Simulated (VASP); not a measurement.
Method: PBE GGA, VASP's PBE PAW potentials (set 64) (plane waves; VASP).

Input for VASP

File KPOINTS:
```
Automatic mesh
0
Gamma
5 5 3
0 0 0
```

**INCAR**
```
SYSTEM = CdSe
PREC = Accurate
ENCUT = 400
EDIFF = 1E-6
NELM = 100
ALGO = Normal
LREAL = .FALSE.
LASPH = .TRUE.
ISMEAR = 0
SIGMA = 0.05
GGA = PE
LMAXMIX = 4
LWAVE = .FALSE.
LCHARG = .FALSE.
ISIF = 2
```

### POSCAR
```
CdSe
1
    2.1669120000    -3.7407250000     0.0000000000
    2.1669120000     3.7407250000     0.0000000000
    0.0000000000     0.0000000000     7.1879720000
Cd Se
2 2
Direct
  0.6666670000   0.3333330000   0.5000000000
  0.3333330000   0.6666670000   0.0000000000
  0.6666670000   0.3333330000   0.8760000000
  0.3423490000   0.6756830000   0.3760000000
```

POTCAR, in this order: Cd Se (PBE.64 set). Program: vasp_std.

What VASP printed:

**OUTCAR**
```
 ion  position               nearest neighbor table
   1  0.667  0.333  0.500-   4 2.62   4 2.65   4 2.69   3 2.70
   2  0.333  0.667  0.000-   3 2.65   3 2.65   3 2.65   4 2.70
   3  0.667  0.333  0.876-   2 2.65   2 2.65   2 2.65   1 2.70
   4  0.342  0.676  0.376-   1 2.62   1 2.65   1 2.69   2 2.70
  LATTYP: Found a base centered orthorhombic cell.
 ALAT       =     4.3338240000
 B/A-ratio  =     1.7262929921
 C/A-ratio  =     1.6585749675
 Subroutine PRICEL returns:
 Original cell was already a primitive cell.
 Subroutine GETGRP returns: Found  1 space group operations
The static configuration has the point symmetry C_1 .
The dynamic configuration has the point symmetry C_1 .
 Subroutine INISYM returns: Found  1 space group operations
 Subroutine IBZKPT returns following result:
 Found     38 irreducible k-points:

 Following reciprocal coordinates:
            Coordinates               Weight
  0.000000  0.000000  0.000000      1.000000
  0.200000  0.000000  0.000000      2.000000
  0.000000  0.200000  0.000000      2.000000
  0.400000 -0.000000  0.000000      2.000000
 -0.000000  0.400000  0.000000      2.000000
...
```

**OSZICAR**
```
       N       E                     dE             d eps       ncg     rms          rms(c)
DAV:   1     0.209610863471E+03    0.20961E+03   -0.15053E+04  1672   0.120E+03
DAV:   2    -0.731775380641E+00   -0.21034E+03   -0.20637E+03  1888   0.319E+02
DAV:   3    -0.116357526982E+02   -0.10904E+02   -0.10875E+02  2002   0.735E+01
DAV:   4    -0.117219207901E+02   -0.86168E-01   -0.86150E-01  1830   0.638E+00
DAV:   5    -0.117226613969E+02   -0.74061E-03   -0.74059E-03  2002   0.542E-01    0.862E+00
DAV:   6    -0.109854820469E+02    0.73718E+00   -0.16697E+00  1980   0.126E+01    0.674E+00
DAV:   7    -0.109530193091E+02    0.32463E-01   -0.60665E-01  1912   0.427E+00    0.260E+00
DAV:   8    -0.109509460262E+02    0.20733E-02   -0.68473E-02  1726   0.286E+00    0.377E-01
DAV:   9    -0.109508221022E+02    0.12392E-03   -0.10038E-02  1864   0.127E+00    0.126E-01
DAV:  10    -0.109509481646E+02   -0.12606E-03   -0.10563E-03  1834   0.393E-01    0.781E-02
DAV:  11    -0.109510666972E+02   -0.11853E-03   -0.28454E-04  1864   0.114E-01    0.217E-02
DAV:  12    -0.109510452091E+02    0.21488E-04   -0.12619E-04  2064   0.117E-01    0.855E-03
DAV:  13    -0.109510482169E+02   -0.30078E-05   -0.16949E-05  1720   0.311E-02    0.732E-03
DAV:  14    -0.109510480948E+02    0.12211E-06   -0.10977E-06  1480   0.563E-03
   1 F= -.10951048E+02 E0= -.10951048E+02  d E =-.147388E-14
```

**OUTCAR**
```
------------------------ aborting loop because EDIFF is reached ----------------------------------------
  FORCE on cell =-STRESS in cart. coord.  units (eV):
  Direction    XX          YY          ZZ          XY          YZ          ZX
  --------------------------------------------------------------------------------------
  Total        1.0035392      1.1528913     -0.0650263      0.2475902      0.0096368      0.1420114
  in kB       13.7978528     15.8513236     -0.8940589      3.4041644      0.1324984      1.9525419
  external PRESSURE =       9.5850392 kB  Pullay stress =       0.0000000 kB
  volume of cell :      116.53
      direct lattice vectors                 reciprocal lattice vectors
     2.166912000 -3.740725000  0.000000000     0.230743104 -0.133663929  0.000000000
     2.166912000  3.740725000  0.000000000     0.230743104  0.133663929  0.000000000
     0.000000000  0.000000000  7.187972000     0.000000000  0.000000000  0.139121299
  FREE ENERGIE OF THE ION-ELECTRON SYSTEM (eV)
  ---------------------------------------------------
  free  energy   TOTEN  =       -10.9510480948 eV

  energy  without entropy=      -10.9510480948  energy(sigma->0) =      -10.95104809
```
(Selected blocks of OUTCAR.)

The compound is CdSe in the wurtzite structure. The cell was not relaxed at this level, atoms are displaced from their ideal sites.
